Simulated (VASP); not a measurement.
# VASP 6.6.1, PBEsol single-point calculation, Ca$_{2}$Si (antifluorite)

INCAR

```
LASPH = .TRUE.
LELF = .TRUE.
NSW = 0
IBRION = -1
ISMEAR = 0
ISIF = 2
NBANDS = 19
LREAL = .FALSE.
LWAVE = .FALSE.
NELM = 120
LCHARG = .TRUE.
PREC = Accurate
SIGMA = 0.01
EDIFF = 1E-7
ENCUT = 520
GGA = PS
```

KPOINTS

```
KPOINTS created by Atomic Simulation Environment
0
Gamma
6 6 6
0 0 0
```

KPOINTS_OPT

```
special points
7
Reciprocal
0.0000000000 0.0000000000 0.0000000000 1
0.5000000000 0.0000000000 0.5000000000 1
0.5000000000 0.2500000000 0.7500000000 1
0.3750000000 0.3750000000 0.7500000000 1
0.5000000000 0.5000000000 0.5000000000 1
0.6250000000 0.2500000000 0.6250000000 1
0.5750000000 0.1500000000 0.5750000000 1
```

POSCAR

```
Si Ca
 1.0000000000000000
    -0.0000000000000000    3.5797138322790834    3.5797138322790834
     3.5797138322790834    0.0000000000000000    3.5797138322790834
     3.5797138322790834    3.5797138322790834    0.0000000000000000
 Si  Ca
   1   2
Cartesian
 -0.0000000000000000 -0.0000000000000000  0.0000000000000000
  1.7898569161395415  1.7898569161395415  1.7898569161395415
  5.3695707484186253  5.3695707484186253  5.3695707484186253
```

VASP ran with the recommended PBE PAW datasets (24 valence electrons in the cell).

Command

```
mpirun -np 1 vasp_std
```

OSZICAR

```
N       E                     dE             d eps       ncg     rms          rms(c)
DAV:   1     0.193187199587E+03    0.19319E+03   -0.11634E+04   608   0.113E+03
DAV:   2    -0.288490816376E+00   -0.19348E+03   -0.19070E+03   644   0.326E+02
DAV:   3    -0.115297796849E+02   -0.11241E+02   -0.11194E+02  1172   0.598E+01
DAV:   4    -0.120082278662E+02   -0.47845E+00   -0.47753E+00   845   0.124E+01
DAV:   5    -0.120342137888E+02   -0.25986E-01   -0.25982E-01  1023   0.194E+00    0.554E+00
DAV:   6    -0.114452951760E+02    0.58892E+00   -0.16569E+00   753   0.342E+00    0.305E+00
DAV:   7    -0.113724949565E+02    0.72800E-01   -0.46385E-01   818   0.234E+00    0.981E-01
DAV:   8    -0.113676098681E+02    0.48851E-02   -0.67585E-02   750   0.135E+00    0.202E-01
DAV:   9    -0.113666727557E+02    0.93711E-03   -0.64078E-03   826   0.350E-01    0.145E-01
DAV:  10    -0.113667968649E+02   -0.12411E-03   -0.10312E-03   959   0.186E-01    0.348E-02
DAV:  11    -0.113667815939E+02    0.15271E-04   -0.69634E-05   876   0.646E-02    0.218E-02
DAV:  12    -0.113667708754E+02    0.10718E-04   -0.71795E-05   977   0.477E-02    0.271E-03
DAV:  13    -0.113667714717E+02   -0.59633E-06   -0.40481E-06   960   0.971E-03    0.246E-03
DAV:  14    -0.113667711031E+02    0.36864E-06   -0.22738E-07   668   0.300E-03    0.135E-03
DAV:  15    -0.113667712670E+02   -0.16392E-06   -0.54480E-08   435   0.134E-03    0.408E-04
DAV:  16    -0.113667712604E+02    0.66370E-08   -0.18750E-08   415   0.695E-04
   1 F= -.11366771E+02 E0= -.11366771E+02  d E =-.472052E-36
       N       E                     dE             ncg
DAV:   1    -0.957170654925E+03   -0.54912E+04      266
DAV:   2    -0.228488606750E+04   -0.13277E+04      292
DAV:   3    -0.235790503228E+04   -0.73019E+02      497
DAV:   4    -0.236173785349E+04   -0.38328E+01      348
DAV:   5    -0.236192863673E+04   -0.19078E+00      421
DAV:   6    -0.236193093680E+04   -0.23001E-02      393
DAV:   7    -0.236193096580E+04   -0.28997E-04      416
DAV:   8    -0.236193096631E+04   -0.51242E-06      417
DAV:   9    -0.236193096632E+04   -0.65734E-08      294
```

From OUTCAR

```
k-points           NKPTS =     16   k-points in BZ     NKDIM =     16   number of bands    NBANDS=     19

   NELECT =      24.0000    total number of electrons

   dimension x,y,z NGX =    40 NGY =   40 NGZ =   40
   dimension x,y,z NGXF=    80 NGYF=   80 NGZF=   80

  energy-cutoff  :      520.00
  volume of cell :       91.74
      direct lattice vectors                 reciprocal lattice vectors
     0.000000000  3.579713832  3.579713832    -0.139675969  0.139675969  0.139675969
     3.579713832  0.000000000  3.579713832     0.139675969 -0.139675969  0.139675969
     3.579713832  3.579713832  0.000000000     0.139675969  0.139675969 -0.139675969

 k-points in reciprocal lattice and weights: KPOINTS created by Atomic Simulation Env
   0.00000000  0.00000000  0.00000000       0.005
   0.16666667  0.00000000  0.00000000       0.037
   0.33333333  0.00000000  0.00000000       0.037
   0.50000000  0.00000000  0.00000000       0.019
   0.16666667  0.16666667  0.00000000       0.028
   0.33333333  0.16666667  0.00000000       0.111
   0.50000000  0.16666667  0.00000000       0.111
  -0.33333333  0.16666667  0.00000000       0.111
   ...

 E-fermi :   2.2892

 k-point     1 :       0.0000    0.0000    0.0000
  band No.  band energies     occupation
      1     -38.1932      2.00000
      2     -38.1478      2.00000
      3     -19.3432      2.00000
      4     -19.3432      2.00000
      5     -19.3432      2.00000
      6     -19.2012      2.00000
      7     -19.2012      2.00000
      8     -19.2012      2.00000
      9      -4.3295      2.00000
     10       1.8273      2.00000
     11       1.8273      2.00000
     12       1.8273      2.00000
     13       3.9195      0.00000
     14       4.0674      0.00000
     15       4.0674      0.00000
     16       7.0472      0.00000
     17       7.0472      0.00000
     18       7.0472      0.00000
     19       7.8837      0.00000

 k-point     2 :       0.1667    0.0000    0.0000
  band No.  band energies     occupation
      1     -38.1901      2.00000
      2     -38.1508      2.00000
      3     -19.3363      2.00000
      4     -19.3343      2.00000
      5     -19.3343      2.00000
      6     -19.2141      2.00000
      7     -19.2114      2.00000
      8     -19.2114      2.00000
      9      -4.1756      2.00000
     10       1.2729      2.00000
     11       1.9044      2.00000
     12       1.9044      2.00000
     13       4.1479      0.00000
     14       4.1479      0.00000
     15       4.7593      0.00000
     16       6.3531      0.00000
     17       6.6125      0.00000
     18       6.6125      0.00000
     19       7.0287      0.00000

 k-point     3 :       0.3333    0.0000    0.0000
  band No.  band energies     occupation
      1     -38.1816      2.00000
      2     -38.1589      2.00000
      3     -19.3161      2.00000
      4     -19.3096      2.00000
      5     -19.3096      2.00000
      6     -19.2462      2.00000
      7     -19.2386      2.00000
      8     -19.2386      2.00000
      9      -3.8288      2.00000
     10       0.5720      2.00000
     11       2.0624      2.00000
     12       2.0624      2.00000
     13       4.4015      0.00000
     14       4.4015      0.00000
     15       5.0589      0.00000
     16       5.7534      0.00000
     17       6.0773      0.00000
     18       6.0773      0.00000
     19       6.5568      0.00000

 k-point     4 :       0.5000    0.0000    0.0000
  band No.  band energies     occupation
      1     -38.1702      2.00000
      2     -38.1702      2.00000
      3     -19.2876      2.00000
      4     -19.2806      2.00000
      5     -19.2760      2.00000
      6     -19.2760      2.00000
      7     -19.2734      2.00000
      8     -19.2734      2.00000
      9      -3.6283      2.00000
     10       0.2795      2.00000
     11       2.1430      2.00000
     12       2.1430      2.00000
     13       4.6248      0.00000
     14       4.6248      0.00000
     15       4.8431      0.00000
     16       5.2189      0.00000
     17       5.9394      0.00000
     18       5.9455      0.00000
     19       6.0468      0.00000

 k-point     5 :       0.1667    0.1667    0.0000
  band No.  band energies     occupation
      1     -38.1893      2.00000
      2     -38.1515      2.00000
      3     -19.3497      2.00000
      4     -19.3497      2.00000
      5     -19.2997      2.00000
      6     -19.2516      2.00000
      7     -19.1968      2.00000
      8     -19.1968      2.00000
      9      -4.1252      2.00000
     10       1.1629      2.00000
     11       1.9240      2.00000
     12       1.9240      2.00000
     13       3.9688      0.00000
     14       4.2318      0.00000
     15       5.0876      0.00000
     16       5.8587      0.00000
     17       6.5212      0.00000
     18       6.5212      0.00000
     19       7.4585      0.00000

 k-point     6 :       0.3333    0.1667    0.0000
  band No.  band energies     occupation
      1     -38.1834      2.00000
      2     -38.1572      2.00000
      3     -19.3469      2.00000
      4     -19.3453      2.00000
      5     -19.2981      2.00000
      6     -19.2586      2.00000
      7     -19.2050      2.00000
      8     -19.2034      2.00000
      9      -3.8425      2.00000
     10       0.6979      2.00000
     11       1.9232      2.00000
     12       2.0491      2.00000
     13       3.8622      0.00000
     14       4.4534      0.00000
     15       5.1522      0.00000
     16       5.8121      0.00000
     17       6.1696      0.00000
     18       6.3874      0.00000
     19       6.8366      0.00000

 k-point     7 :       0.5000    0.1667    0.0000
  band No.  band energies     occupation
      1     -38.1739      2.00000
      2     -38.1664      2.00000
      3     -19.3379      2.00000
      4     -19.3259      2.00000
      5     -19.3215      2.00000
      6     -19.2331      2.00000
      7     -19.2287      2.00000
      8     -19.2209      2.00000
      9      -3.5830      2.00000
     10       0.4514      2.00000
     11       1.7319      2.00000
     12       2.1536      2.00000
     13       3.8713      0.00000
     14       4.7446      0.00000
     15       5.0105      0.00000
     16       5.5836      0.00000
     17       5.7151      0.00000
     18       6.0369      0.00000
     19       6.3764      0.00000

 k-point     8 :      -0.3333    0.1667    0.0000
  band No.  band energies     occupation
      1     -38.1767      2.00000
      2     -38.1636      2.00000
      3     -19.3581      2.00000
      4     -19.2912      2.00000
      5     -19.2842      2.00000
      6     -19.2706      2.00000
      7     -19.2652      2.00000
      8     -19.1964      2.00000
      9      -3.6490      2.00000
     10       0.5487      2.00000
     11       1.6811      2.00000
     12       2.1332      2.00000
     13       4.0467      0.00000
     14       4.6287      0.00000
     15       5.1973      0.00000
     16       5.5426      0.00000
     17       5.5738      0.00000
     18       6.3722      0.00000
     19       6.4320      0.00000

 k-point     9 :      -0.1667    0.1667    0.0000
  band No.  band energies     occupation
      1     -38.1855      2.00000
      2     -38.1552      2.00000
      3     -19.3564      2.00000
      4     -19.3076      2.00000
      5     -19.3036      2.00000
      6     -19.2490      2.00000
      7     -19.2435      2.00000
      8     -19.1924      2.00000
      9      -3.9563      2.00000
     10       0.8851      2.00000
     11       1.8460      2.00000
     12       2.0092      2.00000
     13       4.1840      0.00000
     14       4.2629      0.00000
     15       5.5085      0.00000
     16       5.8504      0.00000
     17       6.0697      0.00000
     18       6.1266      0.00000
     19       6.7537      0.00000

 k-point    10 :       0.3333    0.3333    0.0000
  band No.  band energies     occupation
      1     -38.1815      2.00000
      2     -38.1588      2.00000
      3     -19.3626      2.00000
      4     -19.3626      2.00000
      5     -19.3505      2.00000
      6     -19.2114      2.00000
      7     -19.1879      2.00000
      8     -19.1879      2.00000
      9      -3.6711      2.00000
     10       0.4757      2.00000
     11       2.1128      2.00000
     12       2.1128      2.00000
     13       3.2483      0.00000
     14       4.4116      0.00000
     15       4.6148      0.00000
     16       6.1312      0.00000
     17       6.1312      0.00000
     18       6.7836      0.00000
     19       6.7836      0.00000

 ...

  Total       -0.5537128     -0.5537128     -0.5537128      0.0000000      0.0000000     -0.0000000
  in kB       -9.6698603     -9.6698603     -9.6698603      0.0000000      0.0000000     -0.0000000
  external PRESSURE =      -9.6698603 kB  Pullay stress =       0.0000000 kB

 POSITION                                       TOTAL-FORCE (eV/Angst)
 -----------------------------------------------------------------------------------
      0.00000      0.00000      0.00000        -0.000000      0.000000      0.000000
      1.78986      1.78986      1.78986         0.000000      0.000000      0.000000
      5.36957      5.36957      5.36957        -0.000000     -0.000000     -0.000000
 -----------------------------------------------------------------------------------
    total drift:                                0.000000     -0.000000      0.000000

  FREE ENERGIE OF THE ION-ELECTRON SYSTEM (eV)
  ---------------------------------------------------
  free  energy   TOTEN  =       -11.3667712604 eV

  energy  without entropy=      -11.3667712604  energy(sigma->0) =      -11.36677126
```

The gap between bands v and c is 0.50 eV and the least direct gap is 0.50 eV. The pressure is -1.0 GPa.

Band v is the last that the valence electrons fill when counted band by band, and c is the next.

The run took about 58 s on one core of a shared host (Intel Xeon Platinum 8488C) and held 0.24 GiB at most.
